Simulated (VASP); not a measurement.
AlN (zinc blende): the PBEsol gap over mesh and path against the volume, with the cell scaled uniformly; PBEsol's own equilibrium is at 10.486 Å³/atom. VASP (PAW), 520 eV cut-off, 12×12×12 Γ-centred mesh, Gaussian smearing of 0.050 eV, potentials Al N.  Fit the value as a straight line in ln V.

```tsv
V (Å³/atom)	PBEsol gap over mesh and path (eV)
9.542	3.221
9.857	3.210
10.171	3.198
10.486	3.184
10.8	3.169
11.115	3.154
```

Q: Fit the rows as the text says and predict the value at 9.227.

A: The slope against ln V is -0.44 eV, the volume deformation potential of this gap. The line misses the rows by up to 0.003 and gives 3.239 at 9.227. The run gave 3.231, -0.008 from the line.

Left out are failed runs and those whose mesh is unfit for this quantity.

The compound is AlN in the zinc blende structure, a metastable form; wurtzite is the usual one.
